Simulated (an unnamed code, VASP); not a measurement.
# Cross-check of Cu (Cu wire along [110], 4 atoms a period) between VASP and the unnamed code, part 2 of 2

Aim: how closely do two programs agree when they are given the same cell, functional and k mesh? Of the first pair: The structure shown is the start of the unnamed-code relaxation below; VASP solves that cell, so the two are compared at the walk's first step.

VASP 6.6.1 and the unnamed code.

So far: Starting point; the unnamed code: relaxation, PBE; VASP: single point, PBE, start cell, pair 1.

### 3. VASP: single point, PBE, start cell, pair 1 (continued)

Level of this step: PBE; plane waves and PAW (Cu) (VASP).

Numbers of over 12 decimals in the logs are rounded to 6 here.

From OUTCAR (step 3):

```text
ion  position               nearest neighbor table
   1  0.395  0.440  0.000-   4 2.57   3 2.57   3 2.57   2 2.57   2 2.57
   2  0.605  0.319  0.500-   3 2.57   1 2.57   1 2.57
   3  0.605  0.560  0.500-   2 2.57   1 2.57   1 2.57   4 2.57   4 2.57
   4  0.395  0.681  0.000-   1 2.57   3 2.57   3 2.57

  LATTYP: Found a simple orthorhombic cell.
 ALAT       =     2.5667980000
 B/A-ratio  =     3.3563217674
 C/A-ratio  =     4.1491383428

 Subroutine GETGRP returns: Found  4 space group operations
 (whereof  2 operations were pure point group operations)

The static configuration has the point symmetry C_1h.
 The point group associated with its full space group is C_2h.

 Found     17 irreducible k-points:

   k-points           NKPTS =     17   k-points in BZ     NKDIM =     17   number of bands    NBANDS=     28

   dimension x,y,z NGX =    64 NGY =   80 NGZ =   20
   dimension x,y,z NGXF=   128 NGYF=  160 NGZF=   40

   ENCUT  =  520.0 eV  38.22 Ry    6.18 a.u.  16.02 19.80  4.77*2*pi/ulx,y,z

   NELECT =      44.0000    total number of electrons

 k-points in reciprocal lattice and weights: Automatic mesh
   0.00000000  0.00000000  0.00000000       0.031
   0.00000000  0.00000000  0.03125000       0.062
   0.00000000  0.00000000  0.06250000       0.062
   0.00000000  0.00000000  0.09375000       0.062
   0.00000000  0.00000000  0.12500000       0.062
   0.00000000  0.00000000  0.15625000       0.062
   0.00000000  0.00000000  0.18750000       0.062
   0.00000000  0.00000000  0.21875000       0.062
   0.00000000  0.00000000  0.25000000       0.062
[...]
0.00000000  0.00000000  0.46875000       0.062
   0.00000000  0.00000000  0.50000000       0.031

 average (electrostatic) potential at core
       1 -72.5363       2 -72.3655       3 -72.5363       4 -72.3655

 E-fermi :  -1.8902

 k-point     1 :       0.0000    0.0000    0.0000
  band No.  band energies     occupation
    ...
     20      -3.1557      2.00000
     21      -3.0832      2.00000
     22      -3.0628      2.00000
     23      -2.5886      2.00000
     24      -1.9220      1.30809
     25      -0.4345      0.00000
     26      -0.0221      0.00000
     27       0.2336      0.00000
     28       2.1762      0.00000

 k-point     2 :       0.0000    0.0000    0.0312
  band No.  band energies     occupation
    ...
     20      -3.1655      2.00000
     21      -3.0899      2.00000
     22      -3.0771      2.00000
     23      -2.5617      2.00000
     24      -1.8968      1.06589
     25      -0.4001      0.00000
     26       0.0085      0.00000
     27       0.2686      0.00000
     28       2.2000      0.00000

 k-point     3 :       0.0000    0.0000    0.0625
  band No.  band energies     occupation
    ...
     19      -3.2489      2.00000
     20      -3.1931      2.00000
     21      -3.1158      2.00000
     22      -3.1043      2.00000
     23      -2.4860      1.99999
     24      -1.8238      0.41934
     25      -0.2994      0.00000
     26       0.0992      0.00000
     27       0.3716      0.00000
     28       2.2712      0.00000

  Total       -1.6340654     -2.7926643     -4.5690687      0.8546376      0.0000000      0.0000000
  in kB      -11.1168929    -18.9990870    -31.0843424      5.8142807      0.0000000      0.0000000
  external PRESSURE =     -20.4001075 kB  Pullay stress =       0.0000000 kB

  energy-cutoff  :      520.00
  volume of cell :      235.50
      direct lattice vectors                 reciprocal lattice vectors
     8.615000000  0.000000000  0.000000000     0.116076611  0.000000000  0.000000000
     0.000000000 10.650000000  0.000000000     0.000000000  0.093896714  0.000000000
     0.000000000  0.000000000  2.566798000     0.000000000  0.000000000  0.389590455

 POSITION                                       TOTAL-FORCE (eV/Angst)
 -----------------------------------------------------------------------------------
      3.40000      4.68330      0.00000         0.593458      0.200646      0.000000
      5.21500      3.39990      1.28340        -0.420137      0.668518      0.000000
      5.21500      5.96670      1.28340        -0.593458     -0.200646      0.000000
      3.40000      7.25010      0.00000         0.420137     -0.668518      0.000000
 -----------------------------------------------------------------------------------
    total drift:                                0.000000      0.000000     -0.000000

  FREE ENERGIE OF THE ION-ELECTRON SYSTEM (eV)
  ---------------------------------------------------
  free  energy   TOTEN  =       -10.6322840360 eV

  energy  without entropy=      -10.6124102193  energy(sigma->0) =      -10.62234713

 total charge
# of ion       s       p       d       tot
------------------------------------------
    1        0.425   0.215   9.223   9.863
    2        0.433   0.153   9.249   9.836
    3        0.425   0.215   9.223   9.863
    4        0.433   0.153   9.249   9.836
--------------------------------------------------
tot          1.716   0.736  36.944  39.396

[... 3 further parts left out ...]
```

### 4. Differences

Known differences besides the potentials themselves: the data sets hold 76 valence electrons in the unnamed code (on its default PAW (the set named soft_2) files) and 44 in VASP; the cutoff is 420 eV in the unnamed code and 520 eV in VASP. Total energies have different zeros and are not compared.

Forces (eV/Å; atoms numbered as in POSCAR):

```
atom        unnamed x, y, z           VASP x, y, z
 Cu1    0.620, 0.211, 0.000    0.593, 0.201, 0.000
 Cu2   -0.433, 0.688, 0.000   -0.420, 0.669, 0.000
 Cu3  -0.620, -0.211, 0.000  -0.593, -0.201, 0.000
 Cu4   0.433, -0.688, 0.000   0.420, -0.669, 0.000
```

The forces differ by 15 meV/Å r.m.s., which is 3.6 % of the r.m.s. force of 0.411 eV/Å (both taken over all components).

### 5. Further runs

Further runs change the set-up of one program: the unnamed code's method, potentials or start, or VASP's data sets, cutoff or form of LDA. The table gives that difference for each run.

```
                                                    run  r.m.s. force difference (meV/Å)
                                               as above                               15
VASP with the data sets Cu_sv_GW and a cutoff of 610 eV                              5.6
```

### 6. The unnamed code: relaxation, PBE

This run makes the geometry at which the two programs are then compared. The cell compared in this pair holds 223.34 Å³, against 235.50 Å³ for the pair before.

The structure compared here is the end of the unnamed-code relaxation.

This is the run of step 2 again, met here at its other cell.

### 7. VASP: single point, PBE, cell relaxed in part, pair 2

The same cell, functional, mesh and smearing now go to VASP, with its own data sets.

File INCAR:

```
SYSTEM = Cu
PREC = Accurate
ENCUT = 600
EDIFF = 1E-06
NELM = 120
ISMEAR = -1
SIGMA = 0.05
LREAL = .FALSE.
ALGO = Normal
GGA = PE
NBANDS = 28
LASPH = .TRUE.
LORBIT = 11
LWAVE = .FALSE.
LCHARG = .FALSE.
ISIF = 2
GGA_COMPAT = .FALSE.
```

File POSCAR:

```
Cu
1.0
    8.6150000000      0.0000000000      0.0000000000
    0.0000000000     10.6500000000      0.0000000000
    0.0000000000      0.0000000000      2.4341945618
Cu
4
Direct
    0.3931935918      0.4420373701      0.0000000000
    0.5986644677      0.3317057327      0.5000000000
    0.6068064082      0.5579626299      0.5000000000
    0.4013355323      0.6682942673      0.0000000000
```

File KPOINTS:

```
Automatic mesh
0
Gamma
1 1 32
0 0 0
```

PAW data sets: Cu (PBE family, release 64).

The run is started by

```console
> mpirun -np 1 vasp_std
```

The program printed:

```text
[... set-up lines as in an earlier step ...]
 entering main loop
       N       E                     dE             d eps       ncg     rms          rms(c)
DAV:   1     0.342081717636E+03    0.34208E+03   -0.18764E+04   952   0.174E+03
DAV:   2     0.857335053176E+01   -0.33351E+03   -0.31952E+03   952   0.349E+02
DAV:   3    -0.120034466065E+02   -0.20577E+02   -0.19378E+02  1092   0.137E+02
DAV:   4    -0.129821365724E+02   -0.97869E+00   -0.96611E+00  1056   0.330E+01
[...]
DAV:  16    -0.108769607584E+02   -0.76848E-04   -0.29124E-05  1236   0.140E-01    0.114E-02
DAV:  17    -0.108769627886E+02   -0.20302E-05   -0.17292E-05  1268   0.144E-01    0.388E-03
DAV:  18    -0.108769627402E+02    0.48425E-07   -0.22397E-06   856   0.497E-02
   1 F= -.10876963E+02 E0= -.10868427E+02  d E =-.170718E-01
```

Parts of OUTCAR (step 7):

```text
  Total        0.2528740      0.1105743      0.1766982     -0.0124970      0.0000000      0.0000000
  in kB        1.8140723      0.7932401      1.2676007     -0.0896513      0.0000000      0.0000000
  external PRESSURE =       1.2916377 kB  Pullay stress =       0.0000000 kB

 POSITION                                       TOTAL-FORCE (eV/Angst)
 -----------------------------------------------------------------------------------
      3.38736      4.70770      0.00000        -0.032565     -0.014596      0.000000
      5.15749      3.53267      1.21710         0.015402     -0.024351      0.000000
      5.22764      5.94230      1.21710         0.032565      0.014596      0.000000
      3.45751      7.11733      0.00000        -0.015402      0.024351      0.000000
 -----------------------------------------------------------------------------------
    total drift:                                0.000000      0.000000     -0.000000

  FREE ENERGIE OF THE ION-ELECTRON SYSTEM (eV)
  ---------------------------------------------------
  free  energy   TOTEN  =       -10.8769627402 eV

  energy  without entropy=      -10.8598909754  energy(sigma->0) =      -10.86842686

[... 1 part as in an earlier step ...]

[... 2 further parts left out ...]
[key lines of the parts left out:]
E-fermi :  -1.7510
```

### 8. Comparison

What differs besides the data sets and the points named for the pairs above, as far as they apply: the data sets hold 76 valence electrons in the unnamed code (on its default PAW (the set named soft_2) files) and 44 in VASP; the cutoff is 420 eV in the unnamed code and 600 eV in VASP; the unnamed code's pressure holds a Pulay correction, VASP's none. Total energies have different zeros and are not compared.

The two programs side by side:

```
      quantity  unnamed  VASP  difference
pressure (GPa)    0.07  0.13       -0.06
```

The largest component of a force difference here is 32 meV/Å.

### 9. Results

```
r.m.s. force difference (single point, PBE, start cell, pair 1)           : 3.6 % of the r.m.s. force
r.m.s. force difference (single point, PBE, cell relaxed in part, pair 2) : 18 meV/Å
```

The r.m.s. force difference is 18 meV/Å (single point, PBE, cell relaxed in part, pair 2), beyond the 12 meV/Å picked in this series as the mark of a large difference. The data sets hold unlike numbers of valence electrons (76 in the unnamed code and 44 in VASP), so part of the differences may come from the potentials. Single point, PBE, start cell, pair 1, VASP with the data sets Cu_sv_GW and a cutoff of 610 eV: r.m.s. force difference goes from 15 to 5.6 meV/Å. What causes the difference of the single point, PBE, cell relaxed in part, pair 2 pair stays open here. How closely two codes agree says nothing of how well the functional describes the real material.

[Lines on the potential files, build, host, timing and source positions are cut from VASP's logs without a mark.]

[Logs are printed without paths, hosts, clocks, repeated set-up lines and the standing remarks that a program may print on its own settings, such as how far it seeks lower states.]

[Hosts, paths, dates, database ids (printed as entryN), source tags and the programs' standing remarks are cut or masked in the printed files.]

[VASP runs that did not converge can be left out without a line of their own.]
